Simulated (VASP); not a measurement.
Level of theory: PBE GGA, VASP's PBE PAW potentials (set 64) (plane waves; VASP).

The input files of a VASP run:

POSCAR:
```
Al
1
    0.0000000000     8.1243221424     8.1243221424
    8.1243221424     0.0000000000     8.1243221424
    8.1243221424     8.1243221424     0.0000000000
Al
64
Direct
  0.0000000000   0.0000000000   0.0000000000
  0.0000000000   0.0000000000   0.2500000000
  0.0000000000   0.0000000000   0.5000000000
  0.0000000000   0.0000000000   0.7500000000
  0.0000000000   0.2500000000   0.0000000000
  0.0000000000   0.2500000000   0.2500000000
  0.0000000000   0.2500000000   0.5000000000
  0.0000000000   0.2500000000   0.7500000000
  0.0000000000   0.5000000000   0.0000000000
  0.0000000000   0.5000000000   0.2500000000
  0.0000000000   0.5000000000   0.5000000000
  0.0000000000   0.5000000000   0.7500000000
  0.0000000000   0.7500000000   0.0000000000
  0.0000000000   0.7500000000   0.2500000000
  0.0000000000   0.7500000000   0.5000000000
  0.0000000000   0.7500000000   0.7500000000
  0.2500000000   0.0000000000   0.0000000000
  0.2500000000   0.0000000000   0.2500000000
  0.2500000000   0.0000000000   0.5000000000
  0.2500000000   0.0000000000   0.7500000000
  0.2500000000   0.2500000000   0.0000000000
  0.2500000000   0.2500000000   0.2500000000
  0.2500000000   0.2500000000   0.5000000000
  0.2500000000   0.2500000000   0.7500000000
  0.2500000000   0.5000000000   0.0000000000
  0.2500000000   0.5000000000   0.2500000000
  0.2500000000   0.5000000000   0.5000000000
  0.2500000000   0.5000000000   0.7500000000
  0.2500000000   0.7500000000   0.0000000000
  0.2500000000   0.7500000000   0.2500000000
  0.2500000000   0.7500000000   0.5000000000
  0.2500000000   0.7500000000   0.7500000000
  0.5000000000   0.0000000000   0.0000000000
  0.5000000000   0.0000000000   0.2500000000
  0.5000000000   0.0000000000   0.5000000000
  0.5000000000   0.0000000000   0.7500000000
  0.5000000000   0.2500000000   0.0000000000
  0.5000000000   0.2500000000   0.2500000000
  0.5000000000   0.2500000000   0.5000000000
  0.5000000000   0.2500000000   0.7500000000
  0.5000000000   0.5000000000   0.0000000000
  0.5000000000   0.5000000000   0.2500000000
  0.5000000000   0.5000000000   0.5000000000
  0.5000000000   0.5000000000   0.7500000000
  0.5000000000   0.7500000000   0.0000000000
  0.5000000000   0.7500000000   0.2500000000
  0.5000000000   0.7500000000   0.5000000000
  0.5000000000   0.7500000000   0.7500000000
  0.7500000000   0.0000000000   0.0000000000
  0.7500000000   0.0000000000   0.2500000000
  0.7500000000   0.0000000000   0.5000000000
  0.7500000000   0.0000000000   0.7500000000
  0.7500000000   0.2500000000   0.0000000000
  0.7500000000   0.2500000000   0.2500000000
  0.7500000000   0.2500000000   0.5000000000
  0.7500000000   0.2500000000   0.7500000000
  0.7500000000   0.5000000000   0.0000000000
  0.7500000000   0.5000000000   0.2500000000
  0.7500000000   0.5000000000   0.5000000000
  0.7500000000   0.5000000000   0.7500000000
  0.7500000000   0.7500000000   0.0000000000
  0.7500000000   0.7500000000   0.2500000000
  0.7500000000   0.7500000000   0.5000000000
  0.7500000000   0.7500000000   0.7500000000
```

QPOINTS:
```
k-points along high-symmetry lines
13
Line-mode
Cartesian
  0.000000   0.000000   0.000000 ! GAMMA
  0.000000   0.246174   0.000000 ! X

  0.000000   0.246174   0.000000 ! X
  0.061544   0.246174   0.061544 ! U

  0.184631   0.184631   0.000000 ! K
  0.000000   0.000000   0.000000 ! GAMMA

  0.000000   0.000000   0.000000 ! GAMMA
  0.123087   0.123087   0.123087 ! L

  0.123087   0.123087   0.123087 ! L
  0.123087   0.246174   0.000000 ! W

  0.123087   0.246174   0.000000 ! W
  0.000000   0.246174   0.000000 ! X
```

**INCAR**
```
# general
SYSTEM           = Al
PREC             = Accurate
ENCUT            = 400   # plane-wave cut-off (eV)
LREAL            = F   # projection in real space or not
LASPH            = T

# electronic loop
EDIFF            = 1E-7
NELM             = 100
ALGO             = Normal

# smearing
ISMEAR           = 1   # Methfessel-Paxton
SIGMA            = 0.1   # width (eV)

# functional
GGA              = PE   # PBE

# ions
IBRION           = 6   # finite differences
NSW              = 1
ISIF             = 2   # forces and stress, cell fixed
POTIM            = 0.015   # step
NFREE            = 2

# output
LWAVE            = F
LCHARG           = F

# other
LPHON_DISPERSION = T
```

### KPOINTS
```
Automatic mesh
0
Gamma
3 3 3
0 0 0
```

POTCAR, in this order: Al (PBE.64 set). Program: vasp_std.

Output

### OUTCAR
```
 ion  position               nearest neighbor table
   1  0.000  0.000  0.000-   2 2.87   4 2.87   5 2.87   8 2.87  13 2.87  14 2.87  17 2.87  20 2.87
                            29 2.87  49 2.87  50 2.87  53 2.87
   2  0.000  0.000  0.250-   1 2.87   3 2.87   5 2.87   6 2.87  14 2.87  15 2.87  17 2.87  18 2.87
                            30 2.87  50 2.87  51 2.87  54 2.87
   3  0.000  0.000  0.500-   2 2.87   4 2.87   6 2.87   7 2.87  15 2.87  16 2.87  18 2.87  19 2.87
                            31 2.87  51 2.87  52 2.87  55 2.87
   4  0.000  0.000  0.750-   1 2.87   3 2.87   7 2.87   8 2.87  13 2.87  16 2.87  19 2.87  20 2.87
                            32 2.87  49 2.87  52 2.87  56 2.87
   5  0.000  0.250  0.000-   1 2.87   2 2.87   6 2.87   8 2.87   9 2.87  12 2.87  17 2.87  21 2.87
                            24 2.87  53 2.87  54 2.87  57 2.87
   6  0.000  0.250  0.250-   2 2.87   3 2.87   5 2.87   7 2.87   9 2.87  10 2.87  18 2.87  21 2.87
                            22 2.87  54 2.87  55 2.87  58 2.87
   7  0.000  0.250  0.500-   3 2.87   4 2.87   6 2.87   8 2.87  10 2.87  11 2.87  19 2.87  22 2.87
                            23 2.87  55 2.87  56 2.87  59 2.87
   8  0.000  0.250  0.750-   1 2.87   4 2.87   5 2.87   7 2.87  11 2.87  12 2.87  20 2.87  23 2.87
                            24 2.87  53 2.87  56 2.87  60 2.87
   9  0.000  0.500  0.000-   5 2.87   6 2.87  10 2.87  12 2.87  13 2.87  16 2.87  21 2.87  25 2.87
                            28 2.87  57 2.87  58 2.87  61 2.87
  10  0.000  0.500  0.250-   6 2.87   7 2.87   9 2.87  11 2.87  13 2.87  14 2.87  22 2.87  25 2.87
                            26 2.87  58 2.87  59 2.87  62 2.87
  11  0.000  0.500  0.500-   7 2.87   8 2.87  10 2.87  12 2.87  14 2.87  15 2.87  23 2.87  26 2.87
                            27 2.87  59 2.87  60 2.87  63 2.87
  12  0.000  0.500  0.750-   5 2.87   8 2.87   9 2.87  11 2.87  15 2.87  16 2.87  24 2.87  27 2.87
                            28 2.87  57 2.87  60 2.87  64 2.87
  13  0.000  0.750  0.000-   1 2.87   4 2.87   9 2.87  10 2.87  14 2.87  16 2.87  25 2.87  29 2.87
                            32 2.87  49 2.87  61 2.87  62 2.87
  14  0.000  0.750  0.250-   1 2.87   2 2.87  10 2.87  11 2.87  13 2.87  15 2.87  26 2.87  29 2.87
                            30 2.87  50 2.87  62 2.87  63 2.87
  15  0.000  0.750  0.500-   2 2.87   3 2.87  11 2.87  12 2.87  14 2.87  16 2.87  27 2.87  30 2.87
                            31 2.87  51 2.87  63 2.87  64 2.87
  16  0.000  0.750  0.750-   3 2.87   4 2.87   9 2.87  12 2.87  13 2.87  15 2.87  28 2.87  31 2.87
                            32 2.87  52 2.87  61 2.87  64 2.87
  17  0.250  0.000  0.000-   1 2.87   2 2.87   5 2.87  18 2.87  20 2.87  21 2.87  24 2.87  29 2.87
                            30 2.87  33 2.87  36 2.87  45 2.87
  18  0.250  0.000  0.250-   2 2.87   3 2.87   6 2.87  17 2.87  19 2.87  21 2.87  22 2.87  30 2.87
                            31 2.87  33 2.87  34 2.87  46 2.87
  19  0.250  0.000  0.500-   3 2.87   4 2.87   7 2.87  18 2.87  20 2.87  22 2.87  23 2.87  31 2.87
                            32 2.87  34 2.87  35 2.87  47 2.87
  20  0.250  0.000  0.750-   1 2.87   4 2.87   8 2.87  17 2.87  19 2.87  23 2.87  24 2.87  29 2.87
                            32 2.87  35 2.87  36 2.87  48 2.87
  21  0.250  0.250  0.000-   5 2.87   6 2.87   9 2.87  17 2.87  18 2.87  22 2.87  24 2.87  25 2.87
                            28 2.87  33 2.87  37 2.87  40 2.87
  22  0.250  0.250  0.250-   6 2.87   7 2.87  10 2.87  18 2.87  19 2.87  21 2.87  23 2.87  25 2.87
                            26 2.87  34 2.87  37 2.87  38 2.87
  23  0.250  0.250  0.500-   7 2.87   8 2.87  11 2.87  19 2.87  20 2.87  22 2.87  24 2.87  26 2.87
                            27 2.87  35 2.87  38 2.87  39 2.87
  24  0.250  0.250  0.750-   5 2.87   8 2.87  12 2.87  17 2.87  20 2.87  21 2.87  23 2.87  27 2.87
                            28 2.87  36 2.87  39 2.87  40 2.87
  25  0.250  0.500  0.000-   9 2.87  10 2.87  13 2.87  21 2.87  22 2.87  26 2.87  28 2.87  29 2.87
                            32 2.87  37 2.87  41 2.87  44 2.87
  26  0.250  0.500  0.250-  10 2.87  11 2.87  14 2.87  22 2.87  23 2.87  25 2.87  27 2.87  29 2.87
                            30 2.87  38 2.87  41 2.87  42 2.87
  27  0.250  0.500  0.500-  11 2.87  12 2.87  15 2.87  23 2.87  24 2.87  26 2.87  28 2.87  30 2.87
                            31 2.87  39 2.87  42 2.87  43 2.87
  28  0.250  0.500  0.750-   9 2.87  12 2.87  16 2.87  21 2.87  24 2.87  25 2.87  27 2.87  31 2.87
                            32 2.87  40 2.87  43 2.87  44 2.87
  29  0.250  0.750  0.000-   1 2.87  13 2.87  14 2.87  17 2.87  20 2.87  25 2.87  26 2.87  30 2.87
                            32 2.87  41 2.87  45 2.87  48 2.87
  30  0.250  0.750  0.250-   2 2.87  14 2.87  15 2.87  17 2.87  18 2.87  26 2.87  27 2.87  29 2.87
                            31 2.87  42 2.87  45 2.87  46 2.87
  31  0.250  0.750  0.500-   3 2.87  15 2.87  16 2.87  18 2.87  19 2.87  27 2.87  28 2.87  30 2.87
                            32 2.87  43 2.87  46 2.87  47 2.87
  32  0.250  0.750  0.750-   4 2.87  13 2.87  16 2.87  19 2.87  20 2.87  25 2.87  28 2.87  29 2.87
                            31 2.87  44 2.87  47 2.87  48 2.87
  33  0.500  0.000  0.000-  17 2.87  18 2.87  21 2.87  34 2.87  36 2.87  37 2.87  40 2.87  45 2.87
                            46 2.87  49 2.87  52 2.87  61 2.87
  34  0.500  0.000  0.250-  18 2.87  19 2.87  22 2.87  33 2.87  35 2.87  37 2.87  38 2.87  46 2.87
                            47 2.87  49 2.87  50 2.87  62 2.87
  35  0.500  0.000  0.500-  19 2.87  20 2.87  23 2.87  34 2.87  36 2.87  38 2.87  39 2.87  47 2.87
                            48 2.87  50 2.87  51 2.87  63 2.87
  36  0.500  0.000  0.750-  17 2.87  20 2.87  24 2.87  33 2.87  35 2.87  39 2.87  40 2.87  45 2.87
                            48 2.87  51 2.87  52 2.87  64 2.87
  37  0.500  0.250  0.000-  21 2.87  22 2.87  25 2.87  33 2.87  34 2.87  38 2.87  40 2.87  41 2.87
                            44 2.87  49 2.87  53 2.87  56 2.87
...
```

**OSZICAR**
```
       N       E                     dE             d eps       ncg     rms          rms(c)
DAV:   1     0.220618108761E+03    0.22062E+03   -0.57215E+04  1032   0.971E+02
DAV:   2    -0.211982871199E+03   -0.43260E+03   -0.40633E+03  1188   0.136E+02
DAV:   3    -0.240824200160E+03   -0.28841E+02   -0.27192E+02  1247   0.280E+01
DAV:   4    -0.241543350400E+03   -0.71915E+00   -0.70949E+00  1192   0.452E+00
DAV:   5    -0.241555129143E+03   -0.11779E-01   -0.11750E-01  1184   0.611E-01    0.102E+01
DAV:   6    -0.240752942972E+03    0.80219E+00   -0.10404E-01  1168   0.773E-01    0.596E+00
DAV:   7    -0.240168159179E+03    0.58478E+00   -0.25547E-01  1102   0.113E+00    0.860E-01
DAV:   8    -0.240161974847E+03    0.61843E-02   -0.43015E-03  1216   0.140E-01    0.675E-02
DAV:   9    -0.240161874306E+03    0.10054E-03   -0.69140E-05  1175   0.168E-02    0.138E-02
DAV:  10    -0.240161827306E+03    0.47000E-04   -0.10135E-06  1208   0.238E-03    0.151E-02
DAV:  11    -0.240161826574E+03    0.73198E-06   -0.43781E-08   679   0.480E-04    0.197E-03
DAV:  12    -0.240161826362E+03    0.21210E-06   -0.51472E-09   621   0.201E-04    0.259E-04
DAV:  13    -0.240161826723E+03   -0.36084E-06   -0.14448E-09   613   0.734E-05    0.283E-05
DAV:  14    -0.240161826771E+03   -0.48488E-07   -0.19201E-10   597   0.360E-05
   1 F= -.24016183E+03 E0= -.24017720E+03  d E =0.461191E-01
 Found     1 degrees of freedom:
       N       E                     dE             d eps       ncg     rms          rms(c)
DAV:   1    -0.240161346353E+03    0.48037E-03   -0.25549E-02  1586   0.372E-01    0.510E-02
DAV:   2    -0.240161340610E+03    0.57431E-05   -0.97021E-04  1744   0.729E-02    0.301E-02
DAV:   3    -0.240161334261E+03    0.63485E-05   -0.40167E-05  1758   0.140E-02    0.178E-02
DAV:   4    -0.240161332640E+03    0.16211E-05   -0.66543E-06  1727   0.506E-03    0.801E-03
DAV:   5    -0.240161332760E+03   -0.12001E-06   -0.10398E-06  1774   0.212E-03    0.205E-03
DAV:   6    -0.240161332782E+03   -0.21168E-07   -0.52539E-08   901   0.523E-04
   2 F= -.24016133E+03 E0= -.24017670E+03  d E =0.461043E-01
       N       E                     dE             d eps       ncg     rms          rms(c)
DAV:   1    -0.240161424361E+03   -0.91601E-04   -0.91353E-02  1552   0.653E-01    0.962E-02
DAV:   2    -0.240161363516E+03    0.60845E-04   -0.35638E-03  1736   0.138E-01    0.582E-02
DAV:   3    -0.240161338097E+03    0.25419E-04   -0.16188E-04  1758   0.278E-02    0.334E-02
DAV:   4    -0.240161332212E+03    0.58852E-05   -0.26205E-05  1744   0.101E-02    0.147E-02
DAV:   5    -0.240161332710E+03   -0.49796E-06   -0.36803E-06  1797   0.405E-03    0.391E-03
DAV:   6    -0.240161332780E+03   -0.70801E-07   -0.18609E-07  1192   0.977E-04
   3 F= -.24016133E+03 E0= -.24017670E+03  d E =0.461043E-01
```

**OUTCAR**
```
------------------------ aborting loop because EDIFF is reached ----------------------------------------
  FORCE on cell =-STRESS in cart. coord.  units (eV):
  Direction    XX          YY          ZZ          XY          YZ          ZX
  --------------------------------------------------------------------------------------
  Total       -7.3219511     -7.3219608     -7.3219608      0.0000000     -0.0000000     -0.0000000
  in kB      -10.9382037    -10.9382182    -10.9382182      0.0000000     -0.0000000     -0.0000000
  external PRESSURE =     -10.9382133 kB  Pullay stress =       0.0000000 kB
  volume of cell :     1072.49
      direct lattice vectors                 reciprocal lattice vectors
     0.000000000  8.124322142  8.124322142    -0.061543596  0.061543596  0.061543596
     8.124322142  0.000000000  8.124322142     0.061543596 -0.061543596  0.061543596
     8.124322142  8.124322142  0.000000000     0.061543596  0.061543596 -0.061543596
 POSITION                                       TOTAL-FORCE (eV/Angst)
 -----------------------------------------------------------------------------------
     -0.01500      0.00000      0.00000         0.065901     -0.000000     -0.000000
      2.03108      2.03108      0.00000        -0.009328     -0.008454     -0.000000
      4.06216      4.06216      0.00000        -0.000120     -0.000474     -0.000000
      6.09324      6.09324      0.00000        -0.009664     -0.008903     -0.000000
      2.03108      0.00000      2.03108        -0.009328     -0.000000     -0.008454
      4.06216      2.03108      2.03108         0.000600      0.000234      0.000234
      6.09324      4.06216      2.03108        -0.000392      0.000230      0.000948
      8.12432      6.09324      2.03108         0.002523      0.000043     -0.000043
      4.06216      0.00000      4.06216        -0.000120     -0.000000     -0.000474
      6.09324      2.03108      4.06216        -0.000392      0.000948      0.000230
      8.12432      4.06216      4.06216        -0.001480     -0.000000     -0.000000
     10.15540      6.09324      4.06216        -0.000388      0.000941      0.000245
      6.09324      0.00000      6.09324        -0.009664     -0.000000     -0.008903
      8.12432      2.03108      6.09324         0.002523     -0.000043      0.000043
     10.15540      4.06216      6.09324        -0.000388      0.000245      0.000941
     12.18648      6.09324      6.09324         0.000574      0.000238      0.000238
      0.00000      2.03108      2.03108         0.002523     -0.000043     -0.000043
      2.03108      4.06216      2.03108        -0.000388      0.000245     -0.000941
      4.06216      6.09324      2.03108         0.000574      0.000238     -0.000238
      6.09324      8.12432      2.03108        -0.009664     -0.000000      0.008903
      2.03108      2.03108      4.06216        -0.000388     -0.000941      0.000245
      4.06216      4.06216      4.06216         0.001271     -0.000000     -0.000000
      6.09324      6.09324      4.06216        -0.000392     -0.000948     -0.000230
      8.12432      8.12432      4.06216         0.002331     -0.000000      0.000000
      4.06216      2.03108      6.09324         0.000574     -0.000238      0.000238
      6.09324      4.06216      6.09324        -0.000392     -0.000230     -0.000948
      8.12432      6.09324      6.09324         0.000315      0.000004      0.000004
     10.15540      8.12432      6.09324        -0.000427     -0.000000     -0.001076
      6.09324      2.03108      8.12432        -0.009664      0.008903     -0.000000
      8.12432      4.06216      8.12432         0.002331      0.000000     -0.000000
     10.15540      6.09324      8.12432        -0.000427     -0.001076     -0.000000
     12.18648      8.12432      8.12432        -0.001187     -0.000000     -0.000000
      0.00000      4.06216      4.06216        -0.001480     -0.000000     -0.000000
      2.03108      6.09324      4.06216        -0.000388      0.000941     -0.000245
      4.06216      8.12432      4.06216        -0.000120     -0.000000      0.000474
      6.09324     10.15540      4.06216        -0.000392      0.000948     -0.000230
      2.03108      4.06216      6.09324        -0.000388     -0.000245      0.000941
      4.06216      6.09324      6.09324         0.000600     -0.000234     -0.000234
      6.09324      8.12432      6.09324        -0.000422     -0.000000      0.001099
      8.12432     10.15540      6.09324         0.000315     -0.000004      0.000004
      4.06216      4.06216      8.12432        -0.000120      0.000474     -0.000000
      6.09324      6.09324      8.12432        -0.000422      0.001099     -0.000000
      8.12432      8.12432      8.12432        -0.002430     -0.000000     -0.000000
     10.15540     10.15540      8.12432        -0.000427      0.001076     -0.000000
      6.09324      4.06216     10.15540        -0.000392     -0.000230      0.000948
      8.12432      6.09324     10.15540         0.000315      0.000004     -0.000004
     10.15540      8.12432     10.15540        -0.000427     -0.000000      0.001076
     12.18648     10.15540     10.15540         0.000574     -0.000238     -0.000238
      0.00000      6.09324      6.09324         0.002523      0.000043      0.000043
      2.03108      8.12432      6.09324        -0.009328     -0.000000      0.008454
      4.06216     10.15540      6.09324         0.000600      0.000234     -0.000234
      6.09324     12.18648      6.09324        -0.000392      0.000230     -0.000948
      2.03108      6.09324      8.12432        -0.009328      0.008454     -0.000000
      4.06216      8.12432      8.12432        -0.001154     -0.000000     -0.000000
      6.09324     10.15540      8.12432        -0.000422     -0.001099     -0.000000
      8.12432     12.18648      8.12432         0.002331     -0.000000     -0.000000
      4.06216      6.09324     10.15540         0.000600     -0.000234      0.000234
      6.09324      8.12432     10.15540        -0.000422     -0.000000     -0.001099
      8.12432     10.15540     10.15540         0.000315     -0.000004     -0.000004
     10.15540     12.18648     10.15540        -0.000388     -0.000245     -0.000941
      6.09324      6.09324     12.18648        -0.000392     -0.000948      0.000230
      8.12432      8.12432     12.18648         0.002331     -0.000000     -0.000000
     10.15540     10.15540     12.18648        -0.000388     -0.000941     -0.000245
     12.18648     12.18648     12.18648         0.001271     -0.000000     -0.000000
 -----------------------------------------------------------------------------------
    total drift:                               -0.000034      0.000000      0.000000
  FREE ENERGIE OF THE ION-ELECTRON SYSTEM (eV)
  ---------------------------------------------------
  free  energy   TOTEN  =      -240.1613327803 eV

  energy  without entropy=     -240.2074371291  energy(sigma->0) =     -240.17670090
```
(Selected blocks of OUTCAR.)

The cell is a supercell, built from Al (fcc).
